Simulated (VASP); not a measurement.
Level of theory: PBE GGA, VASP's PBE PAW potentials (set 64) (plane waves; VASP 6.6.1).

Input for VASP

**KPOINTS**
```
Automatic mesh
0
Gamma
7 7 1
0 0 0
```

**POSCAR**
```
Ba(110) slab
1
    4.3536587045     0.0000000000     0.0000000000
   -1.4512192344     4.1046685080     0.0000000000
    0.0000000000     0.0000000000    25.6856698494
Ba
3
Direct
  0.5000000000   0.5000000000   0.3637100833
  0.0000000000   0.0000000000   0.5000000000
  0.5000000000   0.5000000000   0.6362899167
```

### INCAR
```
! general
SYSTEM =Ba(110) slab
PREC   =Normal
ENCUT  =400
LREAL  =.FALSE.
LASPH  =.TRUE.   ! aspherical one-centre terms

! electronic loop
EDIFF  =1E-6   ! SCF stop (eV)
NELM   =100   ! most electronic steps
NELMIN =4
ALGO   =Normal   ! blocked Davidson
LMAXMIX=4   ! l cut-off of mixed one-centre charges

! smearing
ISMEAR =1
SIGMA  =0.1

! functional
GGA    =PE

! output
LWAVE  =.FALSE.
LCHARG =.FALSE.
LORBIT =11   ! lm-projected
LVHAR  =.TRUE.

! other
LDIPOL =.TRUE.
IDIPOL =3
DIPOL  =0.5 0.5 0.5
```

POTCAR, in this order: Ba_sv (PBE.64 set). Program: vasp_std. Read from the step before: WAVECAR.

Output

### OUTCAR
```
 ion  position               nearest neighbor table
   1  0.500  0.500  0.364-   2 4.31   2 4.31
   2  0.000  0.000  0.500-   1 4.31   3 4.31   1 4.31   3 4.31
   3  0.500  0.500  0.636-   2 4.31   2 4.31
  LATTYP: Found a base centered orthorhombic cell.
 ALAT       =     5.0271720120
 B/A-ratio  =     1.4142134864
 C/A-ratio  =     5.1093676103
 Subroutine PRICEL returns:
 Original cell was already a primitive cell.
 Subroutine GETGRP returns: Found  8 space group operations
The static configuration has the point symmetry D_2h.
The dynamic configuration has the point symmetry D_2h.
 Subroutine INISYM returns: Found  8 space group operations
 Subroutine IBZKPT returns following result:
 Found     16 irreducible k-points:

 Following reciprocal coordinates:
            Coordinates               Weight
  0.000000  0.000000  0.000000      1.000000
  0.142857  0.000000  0.000000      4.000000
  0.285714  0.000000  0.000000      4.000000
  0.428571  0.000000  0.000000      4.000000
  0.142857  0.142857  0.000000      2.000000
  0.285714  0.142857  0.000000      4.000000
  0.428571  0.142857  0.000000      4.000000
 -0.428571  0.142857  0.000000      4.000000
 -0.285714  0.142857  0.000000      4.000000
 -0.142857  0.142857  0.000000      2.000000
  0.285714  0.285714  0.000000      2.000000
  0.428571  0.285714  0.000000      4.000000
 -0.428571  0.285714  0.000000      4.000000
 -0.285714  0.285714  0.000000      2.000000
  0.428571  0.428571  0.000000      2.000000
 -0.428571  0.428571  0.000000      2.000000
   k-points           NKPTS =     16   k-points in BZ     NKDIM =     16   number of bands    NBANDS=     19
   number of dos      NEDOS =    301   number of ions     NIONS =      3
   total plane-waves  NPLWV =  72576
   dimension x,y,z NGX =    24 NGY =   24 NGZ =  126
   dimension x,y,z NGXF=    48 NGYF=   48 NGZF=  252
   ions per type =               3
   PREC   = normal    normal or accurate (medium, high low for compatibility)
   ISTART =      1    job   : 0-new  1-cont  2-samecut
   ICHARG =      0    charge: 1-file 2-atom 10-const
   ISPIN  =      1    spin polarized calculation?
   LNONCOLLINEAR =      F non collinear calculations
   LSORBIT =      F    spin-orbit coupling
   INIWAV =      1    electr: 0-lowe 1-rand  2-diag
   ENCUT  =  400.0 eV  29.40 Ry    5.42 a.u.   7.10  7.10 41.89*2*pi/ulx,y,z
   NELM   =    100;   NELMIN=  4; NELMDL=  0     # of ELM steps
   EDIFF  = 0.1E-05   stopping-criterion for ELM
   LREAL  =      F    real-space projection
   NLSPLINE    = F    spline interpolate recip. space projectors
   LMAXMIX     =    4 max onsite mixed and CHGCAR
   VOSKOWN=      0    Vosko Wilk Nusair interpolation
   EDIFFG = 0.1E-04   stopping-criterion for IOM
   NSW    =      0    number of steps for IOM
   NBLOCK =      1;   KBLOCK =      1    inner block; outer block
   IBRION =     -1    ionic relax: 0-MD 1-quasi-New 2-CG
   NFREE  =      0    steps in history (QN), initial steepest desc. (CG)
   ISIF   =      2    stress and relaxation
   ISYM   =      2    0-nonsym 1-usesym 2-fastsym
   TEIN   =    0.0    initial temperature
   TEBEG  =    0.0;   TEEND  =   0.0 temperature during run
   SMASS  =  -3.00    Nose mass-parameter (am)
   PSTRESS=    0.0 pullay stress
   NELECT =      30.0000    total number of electrons
   EFERMI =   0.00;   METHOD = LEGACY
   ISMEAR =     1;   SIGMA  =   0.10  broadening in eV -4-tet -1-fermi 0-gaus
   IALGO  =     38    algorithm
   LDIAG  =      T    sub-space diagonalisation (order eigenvalues)
   IMIX   =      4    mixing-type and parameters
     AMIX     =   0.40;   BMIX     =  1.00
     AMIX_MAG =   1.60;   BMIX_MAG =  1.00
     AMIN     =   0.10
...
```

**OSZICAR**
```
       N       E                     dE             d eps       ncg     rms          rms(c)
DAV:   1    -0.502377221268E+01   -0.50238E+01   -0.13341E-04   753   0.289E-02    0.869E-03
DAV:   2    -0.502375879636E+01    0.13416E-04   -0.11350E-04   741   0.285E-02    0.754E-03
DAV:   3    -0.502375509090E+01    0.37055E-05   -0.14117E-05   629   0.120E-02    0.196E-03
DAV:   4    -0.502375456309E+01    0.52781E-06   -0.39796E-06   735   0.550E-03
   1 F= -.50237546E+01 E0= -.50233670E+01  d E =-.116273E-02
```

File OUTCAR:
```
------------------------ aborting loop because EDIFF is reached ----------------------------------------
  FORCE on cell =-STRESS in cart. coord.  units (eV):
  Direction    XX          YY          ZZ          XY          YZ          ZX
  --------------------------------------------------------------------------------------
  Total        0.0395615     -0.1329579     -0.1043765     -0.2439794      0.0000000      0.0000000
  in kB        0.1380894     -0.4640890     -0.3643259     -0.8516092      0.0000000      0.0000000
  external PRESSURE =      -0.2301085 kB  Pullay stress =       0.0000000 kB
  volume of cell :      459.01
      direct lattice vectors                 reciprocal lattice vectors
     4.353658704  0.000000000  0.000000000     0.229691868  0.081208326  0.000000000
    -1.451219234  4.104668508  0.000000000     0.000000000  0.243625033  0.000000000
     0.000000000  0.000000000 25.685669849     0.000000000  0.000000000  0.038932214
 POSITION                                       TOTAL-FORCE (eV/Angst)
 -----------------------------------------------------------------------------------
      1.45122      2.05233      9.34214         0.000000      0.000000      0.014128
      0.00000      0.00000     12.84283         0.000000      0.000000      0.000000
      1.45122      2.05233     16.34353        -0.000000      0.000000     -0.014128
 -----------------------------------------------------------------------------------
    total drift:                                0.000000     -0.000000      0.000000
  FREE ENERGIE OF THE ION-ELECTRON SYSTEM (eV)
  ---------------------------------------------------
  free  energy   TOTEN  =        -5.0237545631 eV

  energy  without entropy=       -5.0225918364  energy(sigma->0) =       -5.02336699

 total charge

# of ion       s       p       d       tot
------------------------------------------
    1        2.074   5.552   0.250   7.876
    2        2.067   5.547   0.284   7.899
    3        2.074   5.552   0.250   7.876
--------------------------------------------------
tot          6.216  16.651   0.784  23.650
```
(Selected blocks of OUTCAR.)

OUTCAR:
```
 val. band max:       -0.6986660761   @ k =   0.2857   0.2857   0.0000

 cond. band min:      -0.6450980782   @ k =  -0.4286   0.2857   0.0000


 Fermi energy:        -0.6580270005

 k-point     1 :       0.0000    0.0000    0.0000
  band No.  band energies     occupation
      1     -29.8834      2.00000
      2     -29.8828      2.00000
      3     -29.4168      2.00000
      4     -15.1896      2.00000
      5     -15.1442      2.00000
      6     -14.8758      2.00000
      7     -14.8685      2.00000
      8     -14.8206      2.00000
      9     -14.8205      2.00000
     10     -14.5798      2.00000
     11     -14.4615      2.00000
     12     -14.3934      2.00000
     13      -3.1618      2.00000
     14      -2.5345      2.00000
     15      -1.7897      2.00000
     16      -0.2484     -0.00000
     17      -0.1391     -0.00000
     18       0.0671     -0.00000
     19       0.3147     -0.00000

 k-point     2 :       0.1429    0.0000    0.0000
  band No.  band energies     occupation
      1     -29.8794      2.00000
      2     -29.8790      2.00000
      3     -29.4129      2.00000
      4     -15.1750      2.00000
      5     -15.1412      2.00000
      6     -14.9212      2.00000
      7     -14.9186      2.00000
      8     -14.8414      2.00000
      9     -14.8404      2.00000
     10     -14.5721      2.00000
     11     -14.5015      2.00000
     12     -14.4169      2.00000
     13      -2.8904      2.00000
     14      -2.2781      2.00000
     15      -1.5274      2.00000
     16      -0.2173     -0.00000
     17      -0.0826     -0.00000
     18       0.0603     -0.00000
     19       0.2626     -0.00000

 k-point     3 :       0.2857    0.0000    0.0000
  band No.  band energies     occupation
      1     -29.8705      2.00000
      2     -29.8703      2.00000
      3     -29.4043      2.00000
      4     -15.1420      2.00000
      5     -15.1371      2.00000
      6     -15.0578      2.00000
      7     -15.0471      2.00000
...
```

Unless said otherwise, spin-orbit coupling is left out, though it shifts the bands of the heavy elements here.

The cell is a thin slab with vacuum, built from Ba (bcc): (110) face.
